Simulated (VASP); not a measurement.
VASP input:

**KPOINTS**
```
Automatic mesh
0
Gamma
5 5 3
0 0 0
```

File POSCAR:
```
SnS2
1
    1.8615000000    -3.2242130000     0.0000000000
    1.8615000000     3.2242130000     0.0000000000
    0.0000000000     0.0000000000     6.0180000000
Sn S
1 2
Direct
  0.0000000000   0.0000000000   0.0000000000
  0.3333330000   0.6666670000   0.2500000000
  0.6666670000   0.3333330000   0.7500000000
```

INCAR:
```
SYSTEM = SnS2
PREC = Accurate
ENCUT = 400
EDIFF = 1E-6
NELM = 100
ALGO = Normal
LREAL = .FALSE.
LASPH = .TRUE.
ISMEAR = 2
SIGMA = 0.2
GGA = PE
LMAXMIX = 4
LWAVE = .FALSE.
LCHARG = .FALSE.
ISIF = 2
```

POTCAR, in this order: Sn_d S (PBE.64 set). Program: vasp_std.

One choice in this input is risky. Which, and does it do harm here?

The risk: Methfessel-Paxton smearing was used on a material with a gap. Here it does no harm: the run (PBE GGA, plane waves, VASP's PBE PAW potentials (set 64)) converges to the same energy and pressure as with the safe setting.
File OSZICAR:
```
       N       E                     dE             d eps       ncg     rms          rms(c)
DAV:   1     0.174837465617E+03    0.17484E+03   -0.11191E+04   408   0.151E+03
DAV:   2     0.527694458314E+01   -0.16956E+03   -0.16588E+03   466   0.347E+02
DAV:   3    -0.128615206978E+02   -0.18138E+02   -0.17071E+02   489   0.112E+02
DAV:   4    -0.136402377012E+02   -0.77872E+00   -0.77923E+00   508   0.224E+01
DAV:   5    -0.136598064347E+02   -0.19569E-01   -0.19585E-01   637   0.363E+00    0.792E+00
DAV:   6    -0.131740772369E+02    0.48573E+00   -0.12547E+00   589   0.122E+01    0.582E+00
DAV:   7    -0.131559990054E+02    0.18078E-01   -0.25754E-01   524   0.343E+00    0.205E+00
DAV:   8    -0.131564072801E+02   -0.40827E-03   -0.23857E-02   529   0.154E+00    0.607E-01
DAV:   9    -0.131569223811E+02   -0.51510E-03   -0.25808E-03   505   0.413E-01    0.142E-01
DAV:  10    -0.131569308559E+02   -0.84748E-05   -0.32657E-04   602   0.135E-01    0.722E-02
DAV:  11    -0.131569931564E+02   -0.62301E-04   -0.10165E-04   447   0.656E-02    0.322E-02
DAV:  12    -0.131569910748E+02    0.20816E-05   -0.42406E-06   538   0.154E-02    0.170E-02
DAV:  13    -0.131569932023E+02   -0.21275E-05   -0.44635E-06   429   0.157E-02    0.643E-03
DAV:  14    -0.131569931800E+02    0.22360E-07   -0.11677E-07   270   0.255E-03
   1 F= -.13156993E+02 E0= -.13158280E+02  d E =0.514575E-02
```

The compound is SnS2 in the 1T layered structure. The cell was not relaxed at this level.
